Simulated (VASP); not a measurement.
All values below come from PBE GGA, VASP's PBE PAW potentials (set 64) (plane waves; VASP 6.6.1).

VASP input:

**KPOINTS**
```
K-points
0
G
5 5 5
0 0 0
```

INCAR:
```
LASPH = .True.   ! aspherical one-centre terms
EDIFF = 1E-6   ! SCF stop (eV)
ISMEAR = 0
NELM = 100   ! most electronic steps
ENCUT = 400   ! plane-wave cut-off (eV)
ISIF = 2   ! forces and stress, cell fixed
PREC = Accurate
LCHARG = .False.
LMAXMIX = 4   ! l cut-off of mixed one-centre charges
LREAL = .False.   ! projection in real space or not
GGA = PE   ! PBE
ALGO = Normal
SIGMA = 0.05   ! width (eV)
LWAVE = .False.
SYSTEM = Mg2Ge
```

**POSCAR**
```
Mg2Ge
1.0
  0.0000000000   3.2732610000   3.2239000000
  3.2398260000   0.0000000000   3.2239000000
  3.2398260000   3.2732610000   0.0000000000
Mg Ge
2 1
Cartesian
  1.6199130000   1.6366305000   1.6119500000
  4.8597390000   4.9098915000   4.8358500000
  0.0804513592  -0.0000000000  -0.0000000000
```

POTCAR, in this order: Mg Ge_d (PBE.64 set). Program: vasp_std.

### Question
What will the output report for the number of irreducible k-points (NKPTS), number of bands (NBANDS), largest plane-wave count, number of space-group operations, FFT grid (NGX, NGY, NGZ)?

### Answer

```json
{
  "number of irreducible k-points (NKPTS)": "27",
  "number of bands (NBANDS)": "13",
  "largest_plane_wave_count": "1263",
  "number_of_space_group_operations": "4",
  "FFT grid (NGX, NGY, NGZ)": "30 × 30 × 30"
}
```

The compound is Mg2Ge in a distorted antifluorite structure: the cubic cell is strained to face-centred orthorhombic and the Ge atom is displaced from its ideal site, which leaves space group Fmm2. The cell was not relaxed at this level.
